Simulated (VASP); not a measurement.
The input files of a VASP run:

**INCAR**
```
SYSTEM = Sr
PREC = Accurate
ENCUT = 400
EDIFF = 1E-6
NELM = 100
ALGO = Normal
LREAL = .FALSE.
LASPH = .TRUE.
ISMEAR = 1
SIGMA = 0.1
LMAXMIX = 4
LWAVE = .FALSE.
LCHARG = .FALSE.
ISIF = 2
METAGGA = R2SCAN
LEPSILON = .TRUE.
```

File POSCAR:
```
Sr
1
    0.0000000000     3.0400000000     3.0400000000
    3.0400000000     0.0000000000     3.0400000000
    3.0400000000     3.0400000000     0.0000000000
Sr
1
Direct
  0.0000000000   0.0000000000   0.0000000000
```

KPOINTS:
```
Automatic mesh
0
Gamma
8 8 8
0 0 0
```

POTCAR, in this order: Sr_sv (PBE.64 set). Program: vasp_std.

Output of the run:

### standard output
```
 POSCAR found type information on POSCAR Sr
 POSCAR found :  1 types and       1 ions
 Reading from existing POTCAR
 Reading from existing POTCAR

 -----------------------------------------------------------------------------
|                                                                             |
|               ----> ADVICE to this user running VASP <----                  |
|                                                                             |
|     You enforced a specific xc type in the INCAR file but a different       |
|     type was found in the POTCAR file.                                      |
|     I HOPE YOU KNOW WHAT YOU ARE DOING!                                     |
|                                                                             |
 -----------------------------------------------------------------------------

 LDA part: xc-table for (None), standard interpolation
 POSCAR, INCAR and KPOINTS ok, starting setup
 WAVECAR not read
 entering main loop
       N       E                     dE             d eps       ncg     rms          rms(c)
DAV:   1     0.161713896319E+02    0.16171E+02   -0.44248E+03   530   0.796E+02
DAV:   2    -0.171082260503E+02   -0.33280E+02   -0.33068E+02   613   0.156E+02
DAV:   3    -0.187591394630E+02   -0.16509E+01   -0.16135E+01   771   0.270E+01
DAV:   4    -0.188162814849E+02   -0.57142E-01   -0.57082E-01   838   0.450E+00
DAV:   5    -0.188190017523E+02   -0.27203E-02   -0.27158E-02   795   0.473E-01    0.748E+00
DAV:   6    -0.150841981267E+02    0.37348E+01   -0.48754E+00   676   0.923E+00    0.764E+00
DAV:   7    -0.150719232804E+02    0.12275E-01   -0.82652E-02   728   0.208E+00    0.615E+00
DAV:   8    -0.150960570113E+02   -0.24134E-01   -0.38545E-02   599   0.233E+00    0.200E+00
DAV:   9    -0.150976363556E+02   -0.15793E-02   -0.12374E-02   732   0.126E+00    0.160E-01
DAV:  10    -0.150979587253E+02   -0.32237E-03   -0.74255E-04   805   0.228E-01    0.127E-01
DAV:  11    -0.150980015416E+02   -0.42816E-04   -0.67576E-05   781   0.579E-02    0.349E-02
DAV:  12    -0.150980050742E+02   -0.35326E-05   -0.35648E-06   819   0.180E-02    0.318E-03
DAV:  13    -0.150980059792E+02   -0.90503E-06   -0.96115E-07   348   0.887E-03
   1 F= -.15098006E+02 E0= -.15097886E+02  d E =-.359137E-03

 -----------------------------------------------------------------------------
|                                                                             |
|     EEEEEEE  RRRRRR   RRRRRR   OOOOOOO  RRRRRR      ###     ###     ###     |
|     E        R     R  R     R  O     O  R     R     ###     ###     ###     |
|     E        R     R  R     R  O     O  R     R     ###     ###     ###     |
|     EEEEE    RRRRRR   RRRRRR   O     O  RRRRRR       #       #       #      |
|     E        R   R    R   R    O     O  R   R                               |
|     E        R    R   R    R   O     O  R    R      ###     ###     ###     |
|     EEEEEEE  R     R  R     R  OOOOOOO  R     R     ###     ###     ###     |
|                                                                             |
|     You have switched on METAGGA and linear-response routines. This         |
|     combination is currently not supported. If you have selected            |
|     LEPSILON=.TRUE., you can try using LCALCEPS=.TRUE. instead. In all      |
|     other cases, VASP will stop. SOOO sorry...                              |
|                                                                             |
|       ---->  I REFUSE TO CONTINUE WITH THIS SICK JOB ... BYE!!! <----       |
|                                                                             |
 -----------------------------------------------------------------------------
```

### Question
From input and log, find the fault in this run and mend it.

### Answer
The cause: LEPSILON was set with a meta-GGA. VASP stops with an error: You have switched on METAGGA and linear-response routines. This combination is currently not supported. If you have selected LEPSILON=.TRUE., you can try using LCALCEPS=.TRUE. instead. In all other cases, VASP will stop. SOOO sorry... ----> I REFUSE TO CONTINUE WITH THIS SICK JOB ... BYE!!! <---- To mend it, remove LEPSILON: fcc Sr is a metal, so it has no finite static dielectric constant to compute, and LCALCEPS would not help either. For an insulator, use a GGA with LEPSILON, or finite fields (LCALCEPS) with the meta-GGA. The plain static run on this cell (PBE GGA, plane waves, VASP's PBE PAW potentials (set 64)) converges, and its OSZICAR ends with
```
   1 F= -.16400127E+01 E0= -.16401890E+01  d E =0.529161E-03
```

The compound is Sr in the fcc structure. The cell was not relaxed at this level.
